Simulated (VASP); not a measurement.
Relaxed, unreconstructed slabs of Tl (hcp). Calculation: PBE GGA, VASP's PBE PAW potentials (set 64) (plane waves; VASP).

Slab and bulk use different k-meshes, so the surface energy is good to a few per cent at best.

### Question
Order the faces (100) [10 atoms], (001) [4 atoms] by surface energy, lowest first.

### Answer
(001) [4 atoms] (0.26 J/m²), (100) [10 atoms] (0.29 J/m²)

### Question
And what are their work functions?

### Answer
(100) [10 atoms] 3.59 eV, (001) [4 atoms] 3.43 eV.

Runs of the series that failed, ran out of time, didn't relax or are held back are left out, and each face is given by its thickest slab.

The cells are thin slabs with vacuum, built from Tl (hcp). The (001) slab has only four atomic layers, so the small differences between the two faces, in surface energy and in work function, could change or reverse in thicker slabs.
